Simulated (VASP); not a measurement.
Elastic constants (GPa) of a crystal from PBEsol GGA, VASP's PBE PAW potentials (set 64) in VASP:

```csv
,xx,yy,zz,yz,xz,xy
xx,536.1,163.4,163.4,0.0,0.0,0.0
yy,163.4,536.1,163.4,0.0,0.0,0.0
zz,163.4,163.4,536.1,0.0,0.0,0.0
yz,0.0,0.0,0.0,93.3,0.0,0.0
xz,0.0,0.0,0.0,0.0,93.3,0.0
xy,0.0,0.0,0.0,0.0,0.0,93.3
```

Finite-difference elastic constants of metals are sensitive to mesh and smearing; shear constants can be off by tens of GPa.

Question: Work out the Voigt, Reuss and Hill moduli, Young's modulus and Poisson's ratio.

Answer: All eigenvalues are positive (smallest 93.3 GPa), so the crystal is elastically stable. K_V = (C11+C22+C33+2(C12+C13+C23))/9 = (1608.3 + 2×490.2)/9 = 287.6 GPa; G_V = (1608.3 − 490.2 + 3×279.9)/15 = 130.5 GPa. From the compliances, K_R = 287.6 GPa and G_R = 116.6 GPa. Hill: K = 287.6 GPa, G = 123.5 GPa, E = 9KG/(3K+G) = 324.2 GPa, ν = (3K−2G)/(2(3K+G)) = 0.312. K/G = 2.33, above Pugh's 1.75; universal anisotropy A^U = 0.60.

Question: With a density of 7.81 g/cm³, what are the mean sound speeds?

Answer: v_l = √((K+4G/3)/ρ) = 7.61 km/s and v_t = √(G/ρ) = 3.98 km/s. The crystal is non-magnetic bcc Cr, cubic.

The cell was relaxed first, which changed the volume by -7 %. The run is not spin-polarised, so these constants are those of non-magnetic Cr, while real Cr is antiferromagnetic at low temperature.
